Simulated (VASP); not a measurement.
Method: PBEsol GGA, VASP's PBE PAW potentials (set 64) (plane waves; VASP).

VASP ran on this input.

KPOINTS:
```
kpoints
0
Gamma
  6 6 6
```

### POSCAR
```
FeS2
1
    5.3271955673     0.0000000000     0.0000000000
    0.0000000000     5.3271955673     0.0000000000
    0.0000000000     0.0000000000     5.3271955673
Fe S
4 8
Direct
  0.0000000000   0.5000000000   0.5000000000
  0.5000000000   0.0000000000   0.5000000000
  0.0000000000   0.0000000000   0.0000000000
  0.5000000000   0.5000000000   0.0000000000
  0.6179243829   0.8820756171   0.1179243829
  0.1179243829   0.6179243829   0.8820756171
  0.6179243829   0.6179243829   0.6179243829
  0.3820756171   0.3820756171   0.3820756171
  0.8820756171   0.1179243829   0.6179243829
  0.8820756171   0.3820756171   0.1179243829
  0.1179243829   0.8820756171   0.3820756171
  0.3820756171   0.1179243829   0.8820756171
```

**INCAR**
```
# general
SYSTEM  = FeS2
PREC    = Accurate
ENCUT   = 400
LREAL   = F
LASPH   = T

# electronic loop
EDIFF   = 1E-7
NELM    = 100
ALGO    = Normal
LMAXMIX = 4

# smearing
ISMEAR  = -5

# functional
GGA     = PS

# ions
ISIF    = 2

# output
LWAVE   = F
LCHARG  = T
LORBIT  = 11
NEDOS   = 601
```

POTCAR, in this order: Fe S (PBE.64 set). Program: vasp_std.

What VASP printed:

File OUTCAR:
```
 ion  position               nearest neighbor table
   1  0.000  0.500  0.500-   6 2.22   7 2.22   8 2.22   9 2.22  10 2.22  11 2.22
   2  0.500  0.000  0.500-   5 2.22   7 2.22   8 2.22   9 2.22  11 2.22  12 2.22
   3  0.000  0.000  0.000-   5 2.22   6 2.22   9 2.22  10 2.22  11 2.22  12 2.22
   4  0.500  0.500  0.000-   5 2.22   6 2.22   7 2.22   8 2.22  10 2.22  12 2.22
   5  0.618  0.882  0.118-  12 2.18   3 2.22   4 2.22   2 2.22
   6  0.118  0.618  0.882-  10 2.18   3 2.22   4 2.22   1 2.22
   7  0.618  0.618  0.618-   8 2.18   2 2.22   4 2.22   1 2.22
   8  0.382  0.382  0.382-   7 2.18   2 2.22   4 2.22   1 2.22
   9  0.882  0.118  0.618-  11 2.18   2 2.22   3 2.22   1 2.22
  10  0.882  0.382  0.118-   6 2.18   3 2.22   4 2.22   1 2.22
  11  0.118  0.882  0.382-   9 2.18   2 2.22   3 2.22   1 2.22
  12  0.382  0.118  0.882-   5 2.18   3 2.22   4 2.22   2 2.22
  LATTYP: Found a simple cubic cell.
 ALAT       =     5.3271955673
 Subroutine PRICEL returns:
 Original cell was already a primitive cell.
 Subroutine GETGRP returns: Found 24 space group operations
The static configuration has the point symmetry S_6 .
 The point group associated with its full space group is T_h .
The dynamic configuration has the point symmetry S_6 .
 Subroutine INISYM returns: Found 24 space group operations
 Subroutine IBZKPT returns following result:
 Found     24 irreducible k-points:

 Following reciprocal coordinates:
            Coordinates               Weight
  0.000000  0.000000  0.000000      1.000000
  0.166667  0.000000  0.000000      6.000000
  0.333333  0.000000  0.000000      6.000000
  0.500000  0.000000  0.000000      3.000000
  0.166667  0.166667  0.000000     12.000000
  0.333333  0.166667  0.000000     12.000000
 -0.166667  0.333333  0.000000     12.000000
  0.500000  0.166667  0.000000      6.000000
 -0.166667  0.500000  0.000000      6.000000
  0.333333  0.333333  0.000000     12.000000
  0.500000  0.333333  0.000000      6.000000
 -0.333333  0.500000  0.000000      6.000000
  0.500000  0.500000  0.000000      3.000000
...
```

**OSZICAR**
```
       N       E                     dE             d eps       ncg     rms          rms(c)
DAV:   1     0.717376712611E+03    0.71738E+03   -0.28981E+04  2312   0.144E+03
DAV:   2     0.297981806252E+02   -0.68758E+03   -0.66594E+03  2304   0.403E+02
DAV:   3    -0.785272540114E+02   -0.10833E+03   -0.10324E+03  3456   0.158E+02
DAV:   4    -0.857942149218E+02   -0.72670E+01   -0.71970E+01  3288   0.457E+01
DAV:   5    -0.859921953222E+02   -0.19798E+00   -0.19712E+00  3464   0.823E+00    0.419E+01
DAV:   6    -0.101387933165E+03   -0.15396E+02   -0.24036E+02  3600   0.141E+02    0.463E+01
DAV:   7    -0.783000436208E+02    0.23088E+02   -0.11994E+02  3568   0.147E+02    0.152E+01
DAV:   8    -0.797364891254E+02   -0.14364E+01   -0.19529E+01  2888   0.180E+01    0.923E+00
DAV:   9    -0.792006815973E+02    0.53581E+00   -0.19525E+00  3504   0.132E+01    0.344E+00
DAV:  10    -0.791724849509E+02    0.28197E-01   -0.57307E-01  3600   0.429E+00    0.126E+00
DAV:  11    -0.791626387050E+02    0.98462E-02   -0.48883E-02  3424   0.177E+00    0.480E-01
DAV:  12    -0.791614249439E+02    0.12138E-02   -0.66820E-03  3136   0.376E-01    0.147E-01
DAV:  13    -0.791613164688E+02    0.10848E-03   -0.59327E-04  3640   0.134E-01    0.634E-02
DAV:  14    -0.791612973517E+02    0.19117E-04   -0.10191E-04  3408   0.530E-02    0.196E-02
DAV:  15    -0.791612991390E+02   -0.17874E-05   -0.16165E-05  3528   0.400E-02    0.119E-02
DAV:  16    -0.791612987959E+02    0.34309E-06   -0.12020E-06  3256   0.111E-02    0.715E-03
DAV:  17    -0.791612986852E+02    0.11078E-06   -0.34792E-07  2176   0.469E-03    0.227E-03
DAV:  18    -0.791612986937E+02   -0.85402E-08   -0.15991E-07  1632   0.361E-03
   1 F= -.79161299E+02 E0= -.79161299E+02  d E =0.000000E+00
```

### OUTCAR
```
------------------------ aborting loop because EDIFF is reached ----------------------------------------
  FORCE on cell =-STRESS in cart. coord.  units (eV):
  Direction    XX          YY          ZZ          XY          YZ          ZX
  --------------------------------------------------------------------------------------
  Total        0.0240158      0.0240158      0.0240158      0.0000000      0.0000000      0.0000000
  in kB        0.2545143      0.2545143      0.2545143      0.0000000      0.0000000      0.0000000
  external PRESSURE =       0.2545143 kB  Pullay stress =       0.0000000 kB
  volume of cell :      151.18
      direct lattice vectors                 reciprocal lattice vectors
     5.327195567  0.000000000  0.000000000     0.187716029  0.000000000  0.000000000
     0.000000000  5.327195567  0.000000000     0.000000000  0.187716029  0.000000000
     0.000000000  0.000000000  5.327195567     0.000000000  0.000000000  0.187716029
  FREE ENERGIE OF THE ION-ELECTRON SYSTEM (eV)
  ---------------------------------------------------
  free  energy   TOTEN  =       -79.1612986937 eV

  energy  without entropy=      -79.1612986937  energy(sigma->0) =      -79.16129869

 total charge

# of ion       s       p       d       tot
------------------------------------------
    1        0.457   0.704   6.564   7.725
    2        0.457   0.704   6.564   7.725
    3        0.457   0.704   6.564   7.725
    4        0.457   0.704   6.564   7.725
    5        1.342   2.287   0.000   3.629
    6        1.342   2.287   0.000   3.629
    7        1.342   2.287   0.000   3.629
    8        1.342   2.287   0.000   3.629
    9        1.342   2.287   0.000   3.629
   10        1.342   2.287   0.000   3.629
   11        1.342   2.287   0.000   3.629
   12        1.342   2.287   0.000   3.629
--------------------------------------------------
tot         12.568  21.111  26.256  59.935
```
(Selected blocks of OUTCAR.)

### OUTCAR
```
 val. band max:        8.3550975064   @ k =   0.1667   0.1667   0.1667

 cond. band min:       8.6615811278   @ k =   0.0000   0.0000   0.0000


 Fermi energy:         8.3638776756

 k-point     1 :       0.0000    0.0000    0.0000
  band No.  band energies     occupation
      1      -8.7435      2.00000
      2      -6.3192      2.00000
      3      -6.3192      2.00000
      4      -6.3192      2.00000
      5      -4.1008      2.00000
      6      -4.1008      2.00000
      7      -4.1008      2.00000
      8      -2.4092      2.00000
      9       1.4953      2.00000
     10       1.4953      2.00000
     11       1.4953      2.00000
     12       2.3832      2.00000
     13       2.3832      2.00000
     14       2.3832      2.00000
     15       3.2422      2.00000
     16       3.2422      2.00000
     17       3.2919      2.00000
     18       3.2919      2.00000
     19       3.2919      2.00000
     20       3.8380      2.00000
     21       4.4353      2.00000
     22       4.4353      2.00000
     23       4.4353      2.00000
     24       4.7674      2.00000
     25       4.7674      2.00000
     26       6.0008      2.00000
     27       6.0008      2.00000
     28       6.0008      2.00000
     29       7.2027      2.00000
     30       7.2027      2.00000
     31       7.2027      2.00000
     32       7.7994      2.00000
     33       7.7994      2.00000
     34       7.9866      2.00000
     35       7.9866      2.00000
     36       7.9866      2.00000
     37       8.0460      2.00000
     38       8.0460      2.00000
     39       8.0460      2.00000
     40       8.3027      2.00000
     41       8.6616      0.00000
     42       9.9918      0.00000
     43       9.9918      0.00000
     44       9.9918      0.00000
     45      11.6017      0.00000
     46      11.6023      0.00000
     47      11.6036      0.00000
     48      11.8979      0.00000

 k-point     2 :       0.1667    0.0000    0.0000
  band No.  band energies     occupation
...
```

The compound is FeS2 in the pyrite structure. It was relaxed first, which changed the volume by -5 %. The run is not spin-polarised, so no magnetic state was tried.
